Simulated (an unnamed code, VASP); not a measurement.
# WS2 (2H-WS2 bilayer, AA) in two plane-wave programs

Aim: how closely do two programs agree when they are given the same cell, functional and k mesh? The cell is taken from a series of runs on this material, whose earlier steps may have relaxed, scaled, displaced or heated it; both programs get it as it stands.

Calculated with the unnamed code; plane waves, with VASP 6.6.1 beside it; r2SCAN with D4.

## Step 1: Set-up

The cell holds 6 atoms: 4 S and 2 W. Its edges and angles: a = 3.171 Å, b = 3.171 Å, c = 27.982 Å, α = 90.0°, β = 90.0°, γ = 120.0°. Vacuum lies along c.

Structure file:

```
S W
1.0
     3.17150    0.00000    0.00000
    -1.58575    2.74660    0.00000
     0.00000    0.00000   27.98173
S W
4 2
Direct
  0.33333 0.66667 0.32164
  0.33333 0.66667 0.43321
  0.33333 0.66667 0.56679
  0.33333 0.66667 0.67836
  0.00000 0.00000 0.37743
  0.00000 0.00000 0.62257
```

## Step 2: VASP: single point, r2SCAN with D4

With cell and atoms fixed, the geometry can't cause a difference; cores, projectors, grids and the points listed under the comparison can.

Lines of VASP's logs that name or quote its potential files are left out.

Contents of INCAR:

```
SYSTEM = WS2
PREC = Accurate
ENCUT = 580
EDIFF = 1E-06
NELM = 300
ISMEAR = -1
SIGMA = 0.02585
LREAL = .FALSE.
ALGO = Normal
METAGGA = R2SCAN
IVDW = 13
VDW_S6 = 1
VDW_S8 = 0.6018749
VDW_A1 = 0.51559235
VDW_A2 = 5.77342911
LASPH = .TRUE.
NBANDS = 24
LORBIT = 11
LWAVE = .FALSE.
LCHARG = .FALSE.
ISIF = 2
LDIPOL = .TRUE.
IDIPOL = 3
DIPOL = 0.5 0.5 0.5
LVHAR = .TRUE.
GGA_COMPAT = .FALSE.
EFERMI = MIDGAP
NELMDL = -8
LMIXTAU = .TRUE.
KPAR = 2
AMIX = 0.1
BMIX = 1E-04
```

Contents of POSCAR:

```
WS2
1.0
    3.1714976087      0.0000000000      0.0000000000
   -1.5857488043      2.7465974972      0.0000000000
    0.0000000000      0.0000000000     27.9817302986
S W
4 2
Direct
    0.3333333333      0.6666666667      0.3216384371
    0.3333333333      0.6666666667      0.4332113895
    0.3333333333      0.6666666667      0.5667886105
    0.3333333333      0.6666666667      0.6783615629
    0.0000000000      0.0000000000      0.3774336540
    0.0000000000      0.0000000000      0.6225663460
```

Contents of KPOINTS:

```
Automatic mesh
0
Gamma
18 18 1
0 0 0
```

PAW data sets: S and W (PBE family, release 64).

The run is started by

```console
> mpirun -np 2 vasp_std
```

Numbers of over 12 decimals in the logs are rounded to 6 here.

Log:

```text
[banner, memory and clock lines left out]
running    2 mpi-ranks, on    1 nodes
 distrk:  each k-point on    1 cores,    2 groups
 distr:  one band on    1 cores,    1 groups

 POSCAR found type information on POSCAR S W
 POSCAR found :  2 types and       6 ions
|                                                                             |
|               ----> ADVICE to this user running VASP <----                  |
|                                                                             |
|     You enforced a specific xc type in the INCAR file but a different       |
|     [... a line on the potential file left out ...]
|     I HOPE YOU KNOW WHAT YOU ARE DOING!                                     |
|                                                                             |

 LDA part: xc-table for (None), standard interpolation
 POSCAR, INCAR and KPOINTS ok, starting setup
 FFT: planning ... GRIDC
 FFT: planning ... GRID_SOFT
 FFT: planning ... GRID
 WAVECAR not read
 entering main loop
       N       E                     dE             d eps       ncg     rms          rms(c)
DAV:   1     0.179711472631E+03    0.17971E+03   -0.14837E+04  1784   0.131E+03
DAV:   2    -0.116273525646E+03   -0.29598E+03   -0.28822E+03  2728   0.258E+02
DAV:   3    -0.146328982929E+03   -0.30055E+02   -0.29830E+02  2328   0.900E+01
DAV:   4    -0.147099553437E+03   -0.77057E+00   -0.76821E+00  2480   0.166E+01
DAV:   5    -0.147122824102E+03   -0.23271E-01   -0.23255E-01  2456   0.273E+00
DAV:   6    -0.147123616694E+03   -0.79259E-03   -0.79235E-03  2512   0.498E-01
DAV:   7    -0.147123653985E+03   -0.37291E-04   -0.37286E-04  2568   0.965E-02
DAV:   8    -0.147123655513E+03   -0.15283E-05   -0.15282E-05  2104   0.162E-02    0.366E+01
DAV:   9    -0.141129489569E+03    0.59942E+01   -0.19248E+00  2480   0.797E+00    0.312E+01
DAV:  10    -0.139045122475E+03    0.20844E+01   -0.59065E+00  2424   0.132E+01    0.165E+01
DAV:  11    -0.137116418295E+03    0.19287E+01   -0.18609E+00  2080   0.691E+00    0.427E+00
DAV:  12    -0.140256083484E+03   -0.31397E+01   -0.10690E+00  2488   0.669E+00    0.276E+00
DAV:  13    -0.140341572708E+03   -0.85489E-01   -0.27804E-01  2024   0.374E+00    0.111E+00
DAV:  14    -0.140282393993E+03    0.59179E-01   -0.10160E-01  2144   0.168E+00    0.122E+00
[...]
DAV:  18    -0.140281010104E+03   -0.16785E-02   -0.20627E-03  1912   0.363E-01    0.491E-01
DAV:  19    -0.140277015930E+03    0.39942E-02   -0.18011E-03  2032   0.359E-01    0.293E-01
DAV:  20    -0.140281249881E+03   -0.42340E-02   -0.26518E-03  1848   0.391E-01    0.242E-01
DAV:  21    -0.140281311310E+03   -0.61429E-04   -0.16546E-04  2256   0.886E-02    0.200E-01
DAV:  22    -0.140281319011E+03   -0.77005E-05   -0.11818E-05  2176   0.272E-02    0.135E-01
DAV:  23    -0.140281312613E+03    0.63982E-05   -0.32193E-05  1904   0.356E-02    0.308E-02
DAV:  24    -0.140281317525E+03   -0.49128E-05   -0.83723E-06  2416   0.185E-02    0.948E-02
DAV:  25    -0.140281317993E+03   -0.46763E-06   -0.51008E-06  1872   0.199E-02
   1 F= -.14101883E+03 E0= -.14101883E+03  d E =-.816551E-16
```

Parts of OUTCAR (step 2):

```text
ion  position               nearest neighbor table
   1  0.333  0.667  0.322-   5 2.41   5 2.41   5 2.41
   2  0.333  0.667  0.433-   5 2.41   5 2.41   5 2.41
   3  0.333  0.667  0.567-   6 2.41   6 2.41   6 2.41
   4  0.333  0.667  0.678-   6 2.41   6 2.41   6 2.41
   5  0.000  0.000  0.377-   2 2.41   2 2.41   2 2.41   1 2.41   1 2.41   1 2.41
   6  0.000  0.000  0.623-   3 2.41   3 2.41   3 2.41   4 2.41   4 2.41   4 2.41

  LATTYP: Found a hexagonal cell.
 ALAT       =     3.1714976087
 C/A-ratio  =     8.8228760513

 Subroutine GETGRP returns: Found 12 space group operations
 (whereof 12 operations were pure point group operations)

The static configuration has the point symmetry D_3h.

 Found     37 irreducible k-points:

   k-points           NKPTS =     37   k-points in BZ     NKDIM =     37   number of bands    NBANDS=     24

   dimension x,y,z NGX =    28 NGY =   28 NGZ =  224
   dimension x,y,z NGXF=    56 NGYF=   56 NGZF=  448

   ENCUT  =  580.0 eV  42.63 Ry    6.53 a.u.   6.23  6.23 54.95*2*pi/ulx,y,z

   NELECT =      36.0000    total number of electrons

 k-points in reciprocal lattice and weights: Automatic mesh
   0.00000000  0.00000000  0.00000000       0.003
   0.05555556  0.00000000  0.00000000       0.019
   0.11111111  0.00000000  0.00000000       0.019
   0.16666667 -0.00000000  0.00000000       0.019
   0.22222222 -0.00000000  0.00000000       0.019
   0.27777778  0.00000000  0.00000000       0.019
   0.33333333  0.00000000  0.00000000       0.019
   0.38888889  0.00000000  0.00000000       0.019
   0.44444444 -0.00000000  0.00000000       0.019
[...]
0.33333333  0.27777778  0.00000000       0.037
   0.33333333  0.33333333  0.00000000       0.006

 dipolmoment           0.000000      0.000000     -0.000000 electrons x Angstroem

 average (electrostatic) potential at core
       1 -95.2441       2 -95.2436       3 -95.2436       4 -95.2441       5 -52.1811
       6 -52.1811

 E-fermi :   0.1925

 k-point     1 :       0.0000    0.0000    0.0000
  band No.  band energies     occupation
    ...
     14      -2.6398      2.00000
     15      -2.6331      2.00000
     16      -2.6331      2.00000
     17      -1.0830      2.00000
     18      -0.6784      2.00000
     19       2.2041      0.00000
     20       2.2041      0.00000
     21       2.2270      0.00000
     22       2.2271      0.00000
     23       2.3551      0.00000
    ...

 k-point     2 :       0.0556    0.0000    0.0000
  band No.  band energies     occupation
    ...
     14      -2.7193      2.00000
     15      -2.5659      2.00000
     16      -2.3862      2.00000
     17      -1.0993      2.00000
     18      -0.7198      2.00000
     19       2.1447      0.00000
     20       2.1822      0.00000
     21       2.2115      0.00000
     22       2.2897      0.00000
     23       2.3005      0.00000
    ...

 k-point     3 :       0.1111    0.0000    0.0000
  band No.  band energies     occupation
    ...
     14      -2.9480      2.00000
     15      -2.4921      2.00000
     16      -2.2124      2.00000
     17      -1.1713      2.00000
     18      -0.8637      2.00000
     19       1.8578      0.00000
     20       2.0195      0.00000
     21       2.0901      0.00000
     22       2.1696      0.00000
     23       2.1771      0.00000
    ...

  DFT-D4 for vdW energy calculation

  Edisp (eV):   -0.73751

  Total      -0.49831    -0.49831    -0.42158    -0.00000     0.00000     0.00000
  in kB      -3.27550    -3.27550    -2.77114    -0.00000     0.00000     0.00000
  external pressure =       -3.11 kB  Pullay stress =        0.00 kB

  energy-cutoff  :      580.00
  volume of cell :      243.74
      direct lattice vectors                 reciprocal lattice vectors
     3.171497609  0.000000000  0.000000000     0.315308452  0.182043419  0.000000000
    -1.585748804  2.746597497  0.000000000     0.000000000  0.364086839  0.000000000
     0.000000000  0.000000000 27.981730299     0.000000000  0.000000000  0.035737604

 POSITION                                       TOTAL-FORCE (eV/Angst)
 -----------------------------------------------------------------------------------
     -0.00000      1.83106      9.00000         0.000000     -0.000000      0.062628
     -0.00000      1.83106     12.12200        -0.000000      0.000000     -0.062781
     -0.00000      1.83106     15.85973        -0.000000      0.000000      0.062781
     -0.00000      1.83106     18.98173         0.000000      0.000000     -0.062628
      0.00000      0.00000     10.56125        -0.000000      0.000000     -0.001963
      0.00000      0.00000     17.42048        -0.000000      0.000000      0.001963
 -----------------------------------------------------------------------------------
    total drift:                                0.000000     -0.000000     -0.000000

  FREE ENERGIE OF THE ION-ELECTRON SYSTEM (eV)
  ---------------------------------------------------
  free  energy   TOTEN  =      -141.0188295558 eV

  energy  without entropy=     -141.0188295558  energy(sigma->0) =     -141.01882956

 vacuum level on the upper side and lower side of the slab         5.013         5.013

 total charge
# of ion       s       p       d       tot
------------------------------------------
    1        1.350   2.388   0.000   3.738
    2        1.351   2.387   0.000   3.739
    3        1.351   2.387   0.000   3.739
    4        1.350   2.388   0.000   3.738
    5        0.545   0.721   4.256   5.521
    6        0.545   0.721   4.256   5.521
--------------------------------------------------
tot          6.492  10.992   8.511  25.995

[... 3 further parts left out ...]
```

This run has no spin polarisation, so a moment on W, if there is one, isn't seen. The data set W keeps the semicore shell frozen, which is cheaper and a little less accurate.

(Continued in part 2 of 2.)

[Lines on the potential files, build, host, timing and source positions are cut from VASP's logs without a mark.]

[Logs are printed without paths, hosts, clocks, repeated set-up lines and the standing remarks that a program may print on its own settings, such as how far it seeks lower states.]

[Hosts, paths, dates, database ids (printed as entryN), source tags and the programs' standing remarks are cut or masked in the printed files.]

[VASP runs that did not converge can be left out without a line of their own.]
